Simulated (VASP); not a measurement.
Write the native input for VASP 6.6.1 that does the following.

- Task: electrostatic potential
- Functional: LDA
- Potentials or basis: VASP PAW LDA potentials, release 64 (Al, P, Ga_d)
- Cutoff: 520 eV
- k mesh: 6 × 4 × 1
- Occupations: gaussian, width 0.05 eV
- Spin: no spin polarisation
- Further INCAR settings: ALGO = Normal; EDIFF = 1e-07

The structure of AlGaP2 (an interface model) lies in POSCAR:

```
AlGaP2                                  
1.0
    3.8624266839      0.0000000000      0.0000000000
    0.0000000000      5.4622962000      0.0000000000
    0.0000000000      0.0000000000     30.4743312615
  Al              P               Ga            
     8    16     8
Direct
     0.0000000000000000    0.9988753747376413    0.0000756744170489
     0.5000000000000000    0.4992218930970583    0.0627700973774106
     0.0000000000000000    0.9992919383503654    0.1255528964637114
     0.5000000000000000    0.4992847652282352    0.1883072136007367
     0.0000000000000000    0.9992788078785700    0.2510782985110458
     0.5000000000000000    0.4992974033727066    0.3138441221809409
     0.0000000000000000    0.9993273477812427    0.3766729599199824
     0.5000000000000000    0.4990826670004740    0.4394792409324198
     0.0000000000000000    0.2506887990265540    0.0628018469370050
     0.5000000000000000    0.7504933560771909    0.0000295601092606
     0.0000000000000000    0.2507293725905506    0.1883131378451466
     0.5000000000000000    0.7507813897105653    0.1255330795522761
     0.0000000000000000    0.2507764026807271    0.3138616151956221
     0.5000000000000000    0.7507276838586361    0.2510724872883039
     0.0000000000000000    0.2502384043195860    0.4395387827625780
     0.5000000000000000    0.7506176781939732    0.3766325599250748
     0.0000000000000000    0.2513334943012075    0.5643513014523530
     0.5000000000000000    0.7515648941725902    0.5021143919692490
     0.0000000000000000    0.2511880812914157    0.6888307652826524
     0.5000000000000000    0.7511372277192383    0.6266182061893960
     0.0000000000000000    0.2511323793216506    0.8132831577284266
     0.5000000000000000    0.7511877983385582    0.7510804642981841
     0.0000000000000000    0.2518282302907998    0.9376169300367320
     0.5000000000000000    0.7513872245232326    0.8755091410432132
     0.0000000000000000    0.9989965999506576    0.5021474001573778
     0.5000000000000000    0.4988748968198276    0.5643822972719376
     0.0000000000000000    0.9987567921574928    0.6265877079546656
     0.5000000000000000    0.4987920456130065    0.6888439217468897
     0.0000000000000000    0.9987979274395640    0.7510689857709936
     0.5000000000000000    0.4987531733442460    0.8133133141100023
     0.0000000000000000    0.9987716978371246    0.8754756504648162
     0.5000000000000000    0.4987842529753115    0.9375962355045474
```

One way to write it, as run:

INCAR

```
SYSTEM = AlGaP2
PREC = Accurate
ENCUT = 520
EDIFF = 1E-7
ISMEAR = 0
SIGMA = 0.05
LREAL = .FALSE.
LASPH = .TRUE.
NELM = 60
ALGO = Normal
ISIF = 2
LWAVE = .FALSE.
LCHARG = .TRUE.
LVHAR = .TRUE.
KPAR = 8
```

KPOINTS

```
Automatic mesh
0
G
  6 4 1
  0 0 0
```

Potentials or basis: VASP PAW LDA potentials, release 64 (Al, P, Ga_d).

Run with:

```console
$ cat potpaw_LDA.64/Al/POTCAR potpaw_LDA.64/P/POTCAR potpaw_LDA.64/Ga_d/POTCAR > POTCAR
$ mpirun -np 8 vasp_std > vasp.out
```

It gave:

* Pressure: -1.1 GPa
* Largest force: 0.016 eV/Å
* Band gap on the k mesh: 1.17 eV, indirect (least direct gap 1.18 eV)

Run time: 5.2 min on 8 MPI ranks on Intel(R) Xeon(R) 6975P-C (Granite Rapids), with other jobs on the host, peak memory 0.93 GiB a rank.
